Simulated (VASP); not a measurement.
Output of a VASP run:

### OSZICAR
```
       N       E                     dE             d eps       ncg     rms          rms(c)
DAV:   1     0.111608461353E+03    0.11161E+03   -0.85280E+03  1480   0.119E+03
DAV:   2     0.127103099129E+00   -0.11148E+03   -0.10526E+03  1636   0.280E+02
DAV:   3    -0.496117559566E+01   -0.50883E+01   -0.50610E+01  1766   0.610E+01
DAV:   4    -0.500427018132E+01   -0.43095E-01   -0.43080E-01  1626   0.575E+00
DAV:   5    -0.500491415295E+01   -0.64397E-03   -0.64396E-03  1736   0.707E-01    0.926E+00
DAV:   6    -0.456270154790E+01    0.44221E+00   -0.94392E-01  2164   0.149E+01    0.718E+00
DAV:   7    -0.455773661959E+01    0.49649E-02   -0.17348E-01  1486   0.342E+00    0.346E+00
DAV:   8    -0.455594290777E+01    0.17937E-02   -0.19013E-02  1616   0.202E+00    0.272E-01
DAV:   9    -0.455553984280E+01    0.40306E-03   -0.31068E-03  1694   0.926E-01    0.893E-02
DAV:  10    -0.455557400312E+01   -0.34160E-04   -0.28410E-04  1561   0.208E-01    0.739E-02
DAV:  11    -0.455557869905E+01   -0.46959E-05   -0.21802E-05  1706   0.382E-02    0.776E-02
DAV:  12    -0.455557865376E+01    0.45292E-07   -0.20625E-07   923   0.435E-03
   1 F= -.28707477E+01 E0= -.28707933E+01  d E =-.287075E+01
       N       E                     dE             d eps       ncg     rms          rms(c)
DAV:   1    -0.691406267880E+01   -0.23585E+01   -0.48603E+01  1526   0.894E+01    0.109E+01
DAV:   2    -0.460021179328E+01    0.23139E+01   -0.62244E+00  1566   0.388E+01    0.335E+00
DAV:   3    -0.442389213149E+01    0.17632E+00   -0.66511E-01  1526   0.798E+00    0.288E+00
DAV:   4    -0.441469204663E+01    0.92001E-02   -0.25929E-02  1601   0.175E+00    0.147E+00
DAV:   5    -0.441219239094E+01    0.24997E-02   -0.31125E-03  1771   0.857E-01    0.720E-01
DAV:   6    -0.441222667330E+01   -0.34282E-04   -0.21788E-03  1596   0.493E-01    0.397E-02
DAV:   7    -0.441224149160E+01   -0.14818E-04   -0.12197E-04  1801   0.152E-01    0.430E-02
DAV:   8    -0.441224116957E+01    0.32203E-06   -0.12022E-05  1536   0.446E-02    0.140E-02
DAV:   9    -0.441224264535E+01   -0.14758E-05   -0.30580E-06  1644   0.243E-02    0.446E-03
DAV:  10    -0.441224286341E+01   -0.21806E-06   -0.50733E-07   833   0.747E-03
   2 F= -.29207836E+01 E0= -.29208323E+01  d E =-.500358E-01
       N       E                     dE             d eps       ncg     rms          rms(c)
DAV:   1    -0.475006468734E+01   -0.33782E+00   -0.53854E+00  1476   0.315E+01    0.434E+00
DAV:   2    -0.452502438161E+01    0.22504E+00   -0.50782E-01  1556   0.115E+01    0.178E+00
DAV:   3    -0.449809171373E+01    0.26933E-01   -0.69190E-02  1561   0.317E+00    0.166E+00
DAV:   4    -0.449493910371E+01    0.31526E-02   -0.54215E-03  1546   0.692E-01    0.311E-01
DAV:   5    -0.449454004056E+01    0.39906E-03   -0.14026E-03  1791   0.631E-01    0.598E-02
DAV:   6    -0.449455392319E+01   -0.13883E-04   -0.18938E-04  1521   0.158E-01    0.434E-02
DAV:   7    -0.449455862451E+01   -0.47013E-05   -0.46383E-06  1716   0.179E-02    0.220E-02
DAV:   8    -0.449455810536E+01    0.51914E-06   -0.49454E-06  1551   0.358E-02
   3 F= -.29409307E+01 E0= -.29409773E+01  d E =-.701829E-01
```

**OUTCAR**
```
------------------------ aborting loop because EDIFF is reached ----------------------------------------
  FORCE on cell =-STRESS in cart. coord.  units (eV):
  Direction    XX          YY          ZZ          XY          YZ          ZX
  --------------------------------------------------------------------------------------
  Total        1.5604181      1.5604181      1.5604181      0.0000000      0.0000000     -0.0000000
  in kB       50.2185405     50.2185405     50.2185405      0.0000000      0.0000000     -0.0000000
  external PRESSURE =       0.2185405 kB  Pullay stress =      50.0000000 kB
  volume of cell :       49.78
      direct lattice vectors                 reciprocal lattice vectors
     0.000000000  2.919795869  2.919795869    -0.171244848  0.171244848  0.171244848
     2.919795869  0.000000000  2.919795869     0.171244848 -0.171244848  0.171244848
     2.919795869  2.919795869 -0.000000000     0.171244848  0.171244848 -0.171244848
  FREE ENERGIE OF THE ION-ELECTRON SYSTEM (eV)
  ---------------------------------------------------
  free  energy   TOTEN  =        -4.4945581054 eV

  energy  without entropy=       -4.4946980377  energy(sigma->0) =       -4.49460475
  enthalpy is  TOTEN    =        -2.9409306519 eV   P V=        1.5536274535

 reached required accuracy - stopping structural energy minimisation
```
(Selected blocks of OUTCAR.)

POSCAR:
```
HgS
1
    0.0000000000     2.9997769828     2.9997769828
    2.9997769828     0.0000000000     2.9997769828
    2.9997769828     2.9997769828     0.0000000000
Hg S
1 1
Direct
  0.0000000000   0.0000000000   0.0000000000
  0.2500000000   0.2500000000   0.2500000000
```

**Question.** Reconstruct the remaining input files.

**Answer.** Several could match; the one computed here: the input of the run itself, PBE GGA, plane waves, VASP's PBE PAW potentials (set 64).

### INCAR
```
PREC = Accurate
ISIF = 3
NSW = 40
NELM = 100   ! most electronic steps
PSTRESS = 50   ! kbar
SYSTEM = HgS
EDIFF = 1E-6   ! SCF stop (eV)
IBRION = 2
LCHARG = .FALSE.
LMAXMIX = 6   ! l cut-off of mixed one-centre charges
SIGMA = 0.1   ! width (eV)
LREAL = .FALSE.
ENCUT = 500   ! plane-wave cut-off (eV)
ALGO = Normal   ! blocked Davidson
LWAVE = .FALSE.
GGA = PE
ISMEAR = 1
LASPH = .TRUE.   ! aspherical one-centre terms
EDIFFG = -0.02   ! ionic stop
```

**KPOINTS**
```
Regular mesh
0
gamma
  11 11 11
0 0 0
```

POTCAR, in this order: Hg S (PBE.64 set). Program: vasp_std.

Energy and stress use the plane-wave basis of the starting cell.

The compound is HgS in the zinc blende structure, metacinnabar; cinnabar is the stable form. This run relaxes it under an external pressure of 5 GPa. Symmetry was kept, so distortions that lower it aren't found.
